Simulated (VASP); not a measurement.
Method: PBEsol GGA, VASP's PBE PAW potentials (set 64) (plane waves; VASP).

VASP ran on this input.

**INCAR**
```
! general
SYSTEM  = ZrSe2
PREC    = Accurate
ENCUT   = 500
LREAL   = .FALSE.
LASPH   = .TRUE.

! electronic loop
EDIFF   = 1E-6
NELM    = 100
ALGO    = Normal
LMAXMIX = 4

! smearing
ISMEAR  = 0
SIGMA   = 0.05

! functional
GGA     = PS

! ions
IBRION  = 2
NSW     = 40
ISIF    = 3
EDIFFG  = -0.02

! output
LWAVE   = .FALSE.
LCHARG  = .FALSE.
```

### KPOINTS
```
Automatic mesh
0
Gamma
7 7 4
0 0 0
```

File POSCAR:
```
ZrSe2
1.0
  1.8695412825  -3.2381407103   0.0000000000
  1.8695412825   3.2381407103   0.0000000000
  0.0000000000   0.0000000000   6.1464844437
Zr Se
1 2
Direct
  0.0000000000   0.0000000000   0.0000000000
  0.3333330000   0.6666670000   0.2576312748
  0.6666670000   0.3333330000   0.7423687252
```

POTCAR, in this order: Zr_sv Se (PBE.64 set). Program: vasp_std.

The resulting files:

OSZICAR:
```
       N       E                     dE             d eps       ncg     rms          rms(c)
DAV:   1     0.169018016385E+03    0.16902E+03   -0.11551E+04   896   0.133E+03
DAV:   2    -0.126305240472E+02   -0.18165E+03   -0.17901E+03  1176   0.303E+02
DAV:   3    -0.220799669173E+02   -0.94494E+01   -0.93919E+01  1576   0.642E+01
DAV:   4    -0.223486058294E+02   -0.26864E+00   -0.26859E+00  1224   0.884E+00
DAV:   5    -0.223524224913E+02   -0.38167E-02   -0.38166E-02  1448   0.931E-01    0.146E+01
DAV:   6    -0.208930891586E+02    0.14593E+01   -0.68934E+00  1080   0.140E+01    0.603E+00
DAV:   7    -0.208105379321E+02    0.82551E-01   -0.50122E-01  1120   0.422E+00    0.266E+00
DAV:   8    -0.208039426717E+02    0.65953E-02   -0.92109E-02  1272   0.189E+00    0.521E-01
DAV:   9    -0.208039805220E+02   -0.37850E-04   -0.97855E-03  1136   0.788E-01    0.213E-01
DAV:  10    -0.208041017970E+02   -0.12127E-03   -0.87313E-04  1440   0.242E-01    0.776E-02
DAV:  11    -0.208040801146E+02    0.21682E-04   -0.44390E-05  1144   0.492E-02    0.228E-02
DAV:  12    -0.208040851095E+02   -0.49949E-05   -0.24695E-05  1152   0.332E-02    0.654E-03
DAV:  13    -0.208040852435E+02   -0.13404E-06   -0.67554E-07   744   0.533E-03
   1 F= -.20804085E+02 E0= -.20804071E+02  d E =-.208041E+02
```

File OUTCAR:
```
------------------------ aborting loop because EDIFF is reached ----------------------------------------
  FORCE on cell =-STRESS in cart. coord.  units (eV):
  Direction    XX          YY          ZZ          XY          YZ          ZX
  --------------------------------------------------------------------------------------
  Total       -0.0196784     -0.0196784      0.0088208      0.0000000      0.0000000      0.0000000
  in kB       -0.4236544     -0.4236545      0.1899023      0.0000000      0.0000000      0.0000000
  external PRESSURE =      -0.2191356 kB  Pullay stress =       0.0000000 kB
  volume of cell :       74.42
      direct lattice vectors                 reciprocal lattice vectors
     1.869541282 -3.238140710  0.000000000     0.267445284 -0.154409596  0.000000000
     1.869541282  3.238140710  0.000000000     0.267445284  0.154409596  0.000000000
     0.000000000  0.000000000  6.146484444     0.000000000  0.000000000  0.162694628
  FREE ENERGIE OF THE ION-ELECTRON SYSTEM (eV)
  ---------------------------------------------------
  free  energy   TOTEN  =       -20.8040852435 eV

  energy  without entropy=      -20.8040559429  energy(sigma->0) =      -20.80407059

 reached required accuracy - stopping structural energy minimisation
```
(Selected blocks of OUTCAR.)

**OUTCAR**
```
 val. band max:        4.5733052304   @ k =   0.0000   0.0000   0.0000

 cond. band min:       4.7622586644   @ k =   0.4286   0.0000   0.5000


 Fermi energy:         4.6618385783

 k-point     1 :       0.0000    0.0000    0.0000
  band No.  band energies     occupation
      1     -44.7715      2.00000
      2     -22.8693      2.00000
      3     -22.7414      2.00000
      4     -22.7414      2.00000
      5      -8.8327      2.00000
      6      -7.5028      2.00000
      7      -0.4117      2.00000
      8       1.8909      2.00000
      9       1.8909      2.00000
     10       4.5549      1.99750
     11       4.5733      1.98773
     12       4.5733      1.98772
     13       5.5830      0.00000
     14       5.5831      0.00000
     15       5.9118      0.00000
     16       8.7884      0.00000

 k-point     2 :       0.1429   -0.0000    0.0000
  band No.  band energies     occupation
      1     -44.7687      2.00000
      2     -22.8595      2.00000
      3     -22.7829      2.00000
      4     -22.7503      2.00000
      5      -8.6402      2.00000
      6      -7.5164      2.00000
      7      -0.1189      2.00000
      8       1.5954      2.00000
      9       1.9905      2.00000
     10       3.1224      2.00000
     11       3.9397      2.00000
     12       4.4206      2.00000
     13       5.5486      0.00000
     14       6.2141      0.00000
     15       6.2836      0.00000
     16       8.4231      0.00000

 k-point     3 :       0.2857    0.0000    0.0000
  band No.  band energies     occupation
      1     -44.7623      2.00000
      2     -22.8758      2.00000
      3     -22.8363      2.00000
      4     -22.7702      2.00000
      5      -8.1717      2.00000
      6      -7.5421      2.00000
      7       0.5827      2.00000
      8       1.1033      2.00000
      9       1.4802      2.00000
     10       2.1201      2.00000
     11       3.3443      2.00000
     12       3.5008      2.00000
     13       5.1949      0.00000
...
```

Without a dispersion term in the relaxation, distances and binding between the weakly bound layers, chains or molecules are unreliable, and so is what depends on them.

The compound is ZrSe2 in the 1T layered structure. It was relaxed first.
